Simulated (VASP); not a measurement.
An input for the unnamed code (written as the equivalent of a VASP run, and not itself run):

Unnamed-code input:
```yaml
crystal:
  lattice:
    - [-1.6145220, 1.6629576, 4.0524859]
    - [1.6145220, -1.6629576, 4.0524859]
    - [1.6145220, 1.6629576, -4.0524859]
  atoms:
    - { symbol: Si, position: [0.6655889, 0.6655889, 0.0000000] }
    - { symbol: Si, position: [0.3344111, 0.3344111, 0.0000000] }
    - { symbol: W, position: [0.0000000, 0.0000000, 0.0000000] }
kpoints:
  mp_grid: { grid: [12, 12, 12] }
hamiltonian:
  xc: pbe
  pseudopotentials: { kind: paw }
scf:
  occupations: { method: methfessel_paxton, width: 0.1 }
  max_iter: 100
output: { forces: true, stress: true, eigenvalues: true }
```

Q: Translate this input to VASP (INCAR, KPOINTS, POSCAR, choice of POTCAR).

A: Several could match; the one computed here: 
**INCAR**
```
# general
SYSTEM  = WSi2
PREC    = Accurate
ENCUT   = 480
LREAL   = .FALSE.
LASPH   = .TRUE.

# electronic loop
EDIFF   = 1E-7
NELM    = 100
ALGO    = Normal
LMAXMIX = 6

# smearing
ISMEAR  = 1
SIGMA   = 0.1

# functional
GGA     = PE

# ions
ISIF    = 2

# output
LWAVE   = .FALSE.
LCHARG  = .FALSE.
```

### KPOINTS
```
Automatic mesh
0
Gamma
12 12 12
0 0 0
```

**POSCAR**
```
WSi2
1
   -1.6145219616     1.6629576204     4.0524858754
    1.6145219616    -1.6629576204     4.0524858754
    1.6145219616     1.6629576204    -4.0524858754
Si W
2 1
Direct
  0.6655888871   0.6655888871   0.0000000000
  0.3344111129   0.3344111129   0.0000000000
  0.0000000000   0.0000000000   0.0000000000
```

POTCAR, in this order: Si W_sv (PBE.64 set). Program: vasp_std.

What does not carry over: each code has its own PAW files, so the cut-off isn't converted (ENCUT is set for VASP's; basis.ecutwfc is left out, and the unnamed code then takes the one that its files recommend); the unnamed code stops its SCF on the density residual and VASP on the energy change (EDIFF).

The compound is WSi2 in the MoSi2 type structure. This cell was strained or had an atom moved on purpose.
